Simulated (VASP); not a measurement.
# CuF (P4/mmm) in VASP: further runs

One crystal, CuF, is run at these levels: PBE, r2SCAN, SCAN, r2SCAN+D4; tasks: relaxation of cell and atoms.

Program: VASP 6.6.1. These are calculated values, not measurements. Logs are shortened: lines on timing, memory, paths and dates and some standing lists are left out, and cuts for length are marked.

### Step 1. The structure

The structure is tetragonal, space group P4/mmm (No. 123). The conventional cell has a = 2.471 Å, b = 2.471 Å, c = 3.417 Å, α = 90.00°, β = 90.00°, γ = 90.00°. Cu (site symmetry 4/mmm) has 8 F at 2.44 Å and 4 Cu at 2.47 Å as nearest neighbours. F (site symmetry 4/mmm) is surrounded by 8 Cu at 2.44 Å and 4 F at 2.47 Å.

The cell was built by a generator and needn't be a form met in nature.

### Step 2. Relaxation of cell and atoms, PBE

INCAR

```
SYSTEM = CuF
PREC     = Accurate       ! precision mode
ENCUT    = 600            ! plane-wave cutoff, eV
EDIFF    = 1E-6           ! SCF threshold, eV
ISMEAR   = 0              ! smearing method
SIGMA    = 0.05           ! smearing width, eV
LREAL    = .FALSE.        ! projectors in reciprocal space
LASPH    = .TRUE.         ! aspherical terms in the spheres
NELM     = 100            ! most SCF steps
ALGO     = Normal         ! electronic algorithm
ISIF     = 3              ! what is computed and relaxed
LWAVE    = .FALSE.        ! write WAVECAR
LCHARG   = .FALSE.        ! write CHGCAR
GGA      = PE             ! functional
IBRION   = 2              ! ionic algorithm
NSW      = 40             ! ionic steps
EDIFFG   = -0.01          ! ionic threshold
```

KPOINTS

```
Automatic mesh
0
G
  11 11 8
  0 0 0
```

POSCAR

```
CuF
1.0
    2.4710065500      0.0000000000      0.0000000000
    0.0000000000      2.4710065500      0.0000000000
    0.0000000000      0.0000000000      3.4165013900
Cu F
1 1
Direct
    0.0000000000      0.0000000000      0.0000000000
    0.5000000000      0.5000000000      0.5000000000
```

Potentials or basis: VASP PAW PBE potentials, release 64 (Cu, F).

Command:

```console
> cat potpaw_PBE.64/Cu/POTCAR potpaw_PBE.64/F/POTCAR > POTCAR
> mpirun -np 1 vasp_std > vasp.out
```

OUTCAR:

```text
SYSTEM = CuF
   PREC = Accurate
   ENCUT = 600
   EDIFF = 1E-6
   ISMEAR = 0
   LREAL = .FALSE.
   LASPH = .TRUE.
   NELM = 100
   ISIF = 3
   GGA = PE
   IBRION = 2
   NSW = 40
   EDIFFG = -0.01

 ion  position               nearest neighbor table
   1  0.000  0.000  0.000-
   2  0.500  0.500  0.500-

  LATTYP: Found a simple tetragonal cell.
 ALAT       =     2.4710065500
 C/A-ratio  =     1.3826355054

  Lattice vectors:

 A1 = (   2.4710065500,   0.0000000000,   0.0000000000)
 A2 = (   0.0000000000,   2.4710065500,   0.0000000000)
 A3 = (   0.0000000000,   0.0000000000,   3.4165013900)

Analysis of symmetry for initial positions (statically):
=====================================================================
 Subroutine PRICEL returns:
 Original cell was already a primitive cell.

 Routine SETGRP: Setting up the symmetry group for a
 simple tetragonal supercell.

 Subroutine GETGRP returns: Found 16 space group operations
 (whereof 16 operations were pure point group operations)
 out of a pool of 16 trial point group operations.

The static configuration has the point symmetry D_4h.

Analysis of symmetry for dynamics (positions and initial velocities):
=====================================================================
 Subroutine PRICEL returns:
 Original cell was already a primitive cell.

 Routine SETGRP: Setting up the symmetry group for a
 simple tetragonal supercell.

 Subroutine GETGRP returns: Found 16 space group operations
 (whereof 16 operations were pure point group operations)
 out of a pool of 16 trial point group operations.

The dynamic configuration has the point symmetry D_4h.

 Subroutine INISYM returns: Found 16 space group operations
 (whereof 16 operations are pure point group operations),
 and found     1 'primitive' translations

----------------------------------------------------------------------------------------

                                     Primitive cell

  volume of cell :      20.8607

  direct lattice vectors                    reciprocal lattice vectors
     2.471006550  0.000000000  0.000000000     0.404693383  0.000000000  0.000000000
     0.000000000  2.471006550  0.000000000     0.000000000  0.404693383  0.000000000
     0.000000000  0.000000000  3.416501390     0.000000000  0.000000000  0.292697086

  length of vectors
     2.471006550  2.471006550  3.416501390     0.404693383  0.404693383  0.292697086

  position of ions in fractional coordinates (direct lattice)
     0.000000000  0.000000000  0.000000000
     0.500000000  0.500000000  0.500000000

  ion indices of the primitive-cell ions
   primitive index   ion index
                 1           1
                 2           2

----------------------------------------------------------------------------------------

 KPOINTS: Automatic mesh

Automatic generation of k-mesh.
 Grid dimensions read from file:
 generate k-points for:   11   11    8

 Generating k-lattice:

  Cartesian coordinates                     Fractional coordinates (reciprocal lattice)
     0.036790308  0.000000000  0.000000000     0.090909091  0.000000000  0.000000000
     0.000000000  0.036790308  0.000000000     0.000000000  0.090909091  0.000000000
     0.000000000  0.000000000  0.036587136     0.000000000  0.000000000  0.125000000

  Length of vectors
     0.036790308  0.036790308  0.036587136

  Shift w.r.t. Gamma in fractional coordinates (k-lattice)
     0.000000000  0.000000000  0.000000000

 Subroutine IBZKPT returns following result:
 ===========================================

 Found    105 irreducible k-points:

 Following reciprocal coordinates:
            Coordinates               Weight
  0.000000  0.000000  0.000000      1.000000
  0.090909  0.000000  0.000000      4.000000
  0.181818  0.000000  0.000000      4.000000
  0.272727  0.000000  0.000000      4.000000
  0.363636  0.000000  0.000000      4.000000
  0.454545  0.000000  0.000000      4.000000
[... 16 lines left out ...]
  0.090909  0.000000  0.125000      8.000000
  0.181818  0.000000  0.125000      8.000000
 [... further k-points ...]
   k-points           NKPTS =    105   k-points in BZ     NKDIM =    105   number of bands    NBANDS=     13
   number of dos      NEDOS =    301   number of ions     NIONS =      2
   total plane-waves  NPLWV =  11200
   dimension x,y,z NGX =    20 NGY =   20 NGZ =   28
   dimension x,y,z NGXF=    40 NGYF=   40 NGZF=   56
   ions per type =               1   1
   NGX,Y,Z   is equivalent  to a cutoff of  13.46, 13.46, 13.62 a.u.
   NGXF,Y,Z  is equivalent  to a cutoff of  26.91, 26.91, 27.25 a.u.
 SYSTEM =  CuF
   PREC   = accura    normal or accurate (medium, high low for compatibility)
   ISTART =      0    job   : 0-new  1-cont  2-samecut
   ICHARG =      2    charge: 1-file 2-atom 10-const
   ISPIN  =      1    spin polarized calculation?
   LNONCOLLINEAR =      F non collinear calculations
   LSORBIT =      F    spin-orbit coupling
   LASPH  =      T    aspherical Exc in radial PAW
   ENCUT  =  600.0 eV  44.10 Ry    6.64 a.u.   4.94  4.94  6.82*2*pi/ulx,y,z
   NELM   =    100;   NELMIN=  2; NELMDL= -5     # of ELM steps
   EDIFF  = 0.1E-05   stopping-criterion for ELM
   LREAL  =      F    real-space projection
   EDIFFG = -.1E-01   stopping-criterion for IOM
   NSW    =     40    number of steps for IOM
   IBRION =      2    ionic relax: 0-MD 1-quasi-New 2-CG
   NFREE  =      1    steps in history (QN), initial steepest desc. (CG)
   ISIF   =      3    stress and relaxation
   ISYM   =      2    0-nonsym 1-usesym 2-fastsym
   POTIM  = 0.5000    time-step for ionic-motion
   TEBEG  =    0.0;   TEEND  =   0.0 temperature during run
   PSTRESS=    0.0 pullay stress
   NELECT =      18.0000    total number of electrons
   NUPDOWN=      -1.0000    fix difference up-down
   EMIN   =  10.00;   EMAX   =-10.00  energy-range for DOS
   EFERMI =   0.00;   METHOD = LEGACY
   ISMEAR =     0;   SIGMA  =   0.05  broadening in eV -4-tet -1-fermi 0-gaus
   EFERMI_NEDOS =   21; number of points for ismear=-14 and -15
   IALGO  =     38    algorithm
   IMIX   =      4    mixing-type and parameters
     AMIX     =   0.40;   BMIX     =  1.00
     AMIX_MAG =   1.60;   BMIX_MAG =  1.00
  volume/ion in A,a.u.               =      10.43        70.39
  Fermi-wavevector in a.u.,A,eV,Ry     =   1.558556  2.945245 33.049887  2.429098
  Thomas-Fermi vector in A             =   2.662044
   LORBIT       =      0    0 simple, 1 ext, 2 COOP (PROOUT), +10 PAW based schemes
   GGA     = PE    functional components
   LHFCALC =     F    Hartree Fock is set to
   AEXX    =    0.0000 exact exchange contribution
   IVDW    =     0    specifies the selected vdW correction
   LEPSILON=     F    determine dielectric tensor
   LRPA    =     F    only Hartree local field effects (RPA)
 conjugate gradient relaxation of ions
 non-spin polarized calculation
 Gauss-broadening in eV      SIGMA  =   0.05
  energy-cutoff  :      600.00
  volume of cell :       20.86
 maximum number of plane-waves:       708
 NGX is ok and might be reduce to    20
   NGX =  9   NGY =  9   NGZ = 13

--------------------------------------- Ionic step        1  -------------------------------------------

 number of electron      18.0000001 magnetization

 Free energy of the ion-electron system (eV)
  ---------------------------------------------------
  ext. energy  EPLUGINS =         0.00000000
  ---------------------------------------------------
  free energy    TOTEN  =        -6.76016332 eV

  energy without entropy =       -6.75922754  energy(sigma->0) =       -6.75969543

------------------------ aborting loop because EDIFF is reached ----------------------------------------

  FORCE on cell =-STRESS in cart. coord.  units (eV):
  Direction    XX          YY          ZZ          XY          YZ          ZX
  --------------------------------------------------------------------------------------
  -------------------------------------------------------------------------------------
  Total        1.5525162      1.5525162     -1.4740261      0.0000000     -0.0000000      0.0000000
  in kB      119.2387226    119.2387226   -113.2104073      0.0000000     -0.0000000      0.0000000
  external PRESSURE =      41.7556793 kB  Pullay stress =       0.0000000 kB
[... 89 lines left out ...]
  FREE ENERGIE OF THE ION-ELECTRON SYSTEM (eV)
  ---------------------------------------------------
  free  energy   TOTEN  =        -6.9396583691 eV

  energy  without entropy=       -6.9387310390  energy(sigma->0) =       -6.93919470

 E-fermi :   3.6686     XC(G=0): -11.2351

 val. band max:        3.6656901535   @ k =   0.4545   0.4545   0.5000
 cond. band min:       3.6785626381   @ k =   0.4545   0.4545   0.0000
 fundamental gap:      0.0128724846
 Fermi energy:         3.6686168628

 k-point     1 :       0.0000    0.0000    0.0000
  band No.  band energies     occupation
      1     -19.5764      2.00000
      2      -0.6916      2.00000
      3       0.1257      2.00000
      4       0.1257      2.00000
      5       1.4433      2.00000
      6       1.9184      2.00000
      7       2.5058      2.00000
      8       3.3581      2.00000
      9       3.3581      2.00000
     10       3.4034      2.00000
     11      17.4859      0.00000
     12      17.5826      0.00000
     13      19.8011      0.00000
[... 353 lines left out ...]
 k-point    24 :       0.1818    0.0000    0.1250
  band No.  band energies     occupation
      1     -19.4427      2.00000
      2      -1.4835      2.00000
      3      -0.8138      2.00000
      4       0.1247      2.00000
      5       2.1139      2.00000
      6       2.4250      2.00000
      7       3.1509      2.00000
      8       3.3151      2.00000
      9       3.4515      2.00000
     10       4.0622      0.00000
     11      15.0191      0.00000
     12      15.8821      0.00000
     13      20.3173      0.00000

 [... further k-points ...]

[... ionic steps 4 to 9 ...]

--------------------------------------- Ionic step       10  -------------------------------------------

 number of electron      18.0000031 magnetization

------------------------ aborting loop because EDIFF is reached ----------------------------------------

  FORCE on cell =-STRESS in cart. coord.  units (eV):
  Direction    XX          YY          ZZ          XY          YZ          ZX
  --------------------------------------------------------------------------------------
  -------------------------------------------------------------------------------------
  Total       -0.1734816     -0.1734816      0.0447131      0.0000000      0.0000000      0.0000000
  in kB      -12.7360538    -12.7360538      3.2825870      0.0000000      0.0000000      0.0000000
  external PRESSURE =      -7.3965069 kB  Pullay stress =       0.0000000 kB
[... 57 lines left out ...]
  energy  without entropy=       -6.9876105339  energy(sigma->0) =       -6.98871265

--------------------------------------- Ionic step       12  -------------------------------------------

 number of electron      18.0000007 magnetization

 Free energy of the ion-electron system (eV)
  ---------------------------------------------------
  ext. energy  EPLUGINS =         0.00000000
  ---------------------------------------------------
  free energy    TOTEN  =        -6.98982928 eV

  energy without entropy =       -6.98762732  energy(sigma->0) =       -6.98872830

 E-fermi :   4.3625     XC(G=0): -11.5457

 val. band max:        4.3542913850   @ k =   0.4545   0.4545   0.5000
 cond. band min:       4.4217601535   @ k =   0.0909   0.0909   0.1250
 fundamental gap:      0.0674687685
 Fermi energy:         4.3624762942

 k-point     1 :       0.0000    0.0000    0.0000
  band No.  band energies     occupation
      1     -19.3709      2.00000
      2       0.0838      2.00000
      3       0.1967      2.00000
      4       0.1967      2.00000
      5       2.4582      2.00000
      6       2.6124      2.00000
      7       2.6693      2.00000
      8       4.0440      2.00000
      9       4.0440      2.00000
     10       4.0529      2.00000
     11      19.3075      0.00000
     12      19.6049      0.00000
     13      20.5527      0.00000
[... 397 lines left out ...]
  FREE ENERGIE OF THE ION-ELECTRON SYSTEM (eV)
  ---------------------------------------------------
  free  energy   TOTEN  =        -6.9898292834 eV

  energy  without entropy=       -6.9876273160  energy(sigma->0) =       -6.98872830

 reached required accuracy - stopping structural energy minimisation
```

Wall time 5.6 min (1 thread of Intel Xeon Platinum 8259CL at 2.50GHz (Skylake/Cascade Lake), shared host); peak memory 0.16 GiB.

What came out:

```yaml
Free_energy: -6.9898 eV
Relaxed_volume: 10.86 Å³/atom
Relaxed_cell: a = 2.776 Å, b = 2.776 Å, c = 2.817 Å, α = 90.00°, β = 90.00°, γ = 90.00°
Space_group_after_relaxing_to_0.05_Å: Pm-3m (No. 221)
Energy_gained_by_relaxing: 114.8 meV/atom
Ionic_steps: 12
Pressure_after_relaxing: -0.1 GPa
Band_gap_on_the_k_mesh: none (metal or under the smearing width)
```

Step by step:
```csv
step,energy change (eV),largest force (eV/Å),pressure (GPa),volume (Å³)
1,0.0000,0.0000,4.18,20.86
2,-0.1234,0.0000,0.04,21.65
3,-0.1795,0.0000,-2.89,22.39
4,-0.1825,0.0000,-7.17,23.65
5,-0.1942,0.0000,-4.73,22.94
6,-0.2232,0.0000,0.02,21.71
7,-0.2238,0.0000,1.00,21.50
8,-0.2267,0.0000,0.72,21.57
9,-0.2292,0.0000,0.23,21.66
10,-0.2271,0.0000,-0.74,21.82
11,-0.2297,0.0000,-0.09,21.71
12,-0.2297,0.0000,-0.06,21.72
```

Final structure:
```
Cu F
1.0
     2.77631    0.00000    0.00000
     0.00000    2.77631    0.00000
     0.00000    0.00000    2.81732
Cu F
1 1
Direct
  0.00000 0.00000 0.00000
  0.50000 0.50000 0.50000
```

Levels at points of the mesh, in eV from the Fermi level:
```
           k point  band 7  band 8  band 9  band 10  band 11  band 12
(0.00, 0.00, 0.00)   -1.69   -0.32   -0.32    -0.31    14.95    15.24
(0.00, 0.00, 0.50)   -0.27   -0.13   -0.13     4.17     4.48    16.39
```

Caveat: the run has no spin polarisation; semilocal functionals often make such compounds metallic where correlation or magnetic order opens a gap, which also shifts bond lengths.

### Step 3. Relaxation of cell and atoms, r2SCAN

INCAR

```
ALGO = Normal ; EDIFF = 1E-7
EDIFFG = -0.02 ; ENCUT = 600
IBRION = 2 ; ISIF = 3
ISMEAR = 0 ; LASPH = T
LCHARG = F ; LMIXTAU = T
LREAL = F ; LWAVE = F
METAGGA = R2SCAN ; NELM = 100
NSW = 60 ; PREC = Accurate
SIGMA = 0.05
```

KPOINTS

```
k-points
0
Gamma
  11 11 8
```

POSCAR is that of step 2.

Potentials or basis: VASP PAW PBE potentials, release 64 (Cu, F).

Command:

```console
> cat potpaw_PBE.64/Cu/POTCAR potpaw_PBE.64/F/POTCAR > POTCAR
> mpirun -np 1 vasp_std > vasp.out
```

Wall time 19 min (1 thread of Intel Xeon Platinum 8259CL at 2.50GHz (Skylake/Cascade Lake), shared host); peak memory 0.18 GiB.

It converged, with:

| Property | Result |
| --- | --- |
| Free energy | -15.7513 eV |
| Relaxed volume | 10.27 Å³/atom |
| Relaxed cell | a = 2.733 Å, b = 2.733 Å, c = 2.749 Å, α = 90.00°, β = 90.00°, γ = 90.00° |
| Space group after relaxing (to 0.05 Å) | Pm-3m (No. 221) |
| Energy gained by relaxing | 129.3 meV/atom |
| Ionic steps | 11 |
| Pressure after relaxing | -0.1 GPa |
| Band gap on the k mesh | none (metal or under the smearing width) |

Stress tensor (GPa, compression positive):
```
-0.12  0.00  0.00
 0.00 -0.12  0.00
 0.00  0.00  0.04
```

The path:
```csv
step,energy change (eV),largest force (eV/Å),pressure (GPa),volume (Å³)
1,0.0000,0.0000,-2.15,20.86
2,-0.1464,0.0000,0.42,20.39
3,-0.2080,0.0000,3.82,19.91
4,-0.1901,0.0000,13.45,18.74
5,-0.2391,0.0000,1.75,20.20
6,-0.2407,0.0000,3.34,19.98
7,-0.2522,0.0000,1.68,20.22
8,-0.2581,0.0000,-0.11,20.53
9,-0.2584,0.0000,-0.53,20.61
10,-0.2584,0.0000,-0.61,20.62
11,-0.2587,0.0000,-0.06,20.53
```

Final structure:
```
Cu F
1.0
     2.73303    0.00000    0.00000
     0.00000    2.73303    0.00000
     0.00000    0.00000    2.74887
Cu F
1 1
Direct
  0.00000 0.00000 0.00000
  0.50000 0.50000 0.50000
```

Levels at points of the mesh, in eV from the Fermi level:
```tsv
k point	band 5	band 6	band 7	band 8	band 9	band 10	band 11	band 12	band 13
(0.00, 0.00, 0.00)	-1.90	-1.89	-1.51	-0.40	-0.40	-0.39	15.94	16.07	17.82
(0.00, 0.00, 0.50)	-1.68	-0.45	-0.34	-0.21	-0.21	4.76	5.25	17.54	17.54
```

Caveat: the PAW data sets were made with another functional, which shifts forces and pressure a little; the run has no spin polarisation; semilocal functionals often make such compounds metallic where correlation or magnetic order opens a gap, which also shifts bond lengths. With open d or f shells a metallic result of r2SCAN can be an artefact of self-interaction; +U or a hybrid may open a gap.

[end of part 1 of 2]
